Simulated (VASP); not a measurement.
A cell of AlB2 (AlB2 type) near equilibrium:

```
CELL_PARAMETERS angstrom
      1.49891    -2.59619     0.00000
      1.49891     2.59619     0.00000
      0.00000     0.00000     3.27111
ATOMIC_POSITIONS crystal
  Al 0.00000 0.00000 0.00000
  B  0.33333 0.66667 0.50000
  B  0.66667 0.33333 0.50000
```

Method: PBEsol GGA, VASP's PBE PAW potentials (set 64) (plane waves; VASP 6.6.1).

```
run               ΔE (meV/atom)    σxx    σyy    σzz  largest shear component, with its sign (GPa)  largest force (eV/Å)
----------------  -------------  -----  -----  -----  --------------------------------------------  --------------------
as it is                    0.0   0.38   0.38  -1.52                                          0.00                 0.000
after one change           36.9  23.95  23.95  -1.60                                          0.00                 0.000
```
Stress is in GPa, positive when the cell is compressed.

Q: Which change was made?
A) atom 3 (B) moved by -0.100 Å along y
B) uniaxial strain of -1.0 % along z
C) isotropic strain of -3.0 %
D) biaxial strain of -3.0 % in the xy plane

A: D, biaxial strain of -3.0 % in the xy plane

The compound is AlB2 in the AlB2 type structure. The electron count is odd and the run is not spin-polarised, which forces a metal.
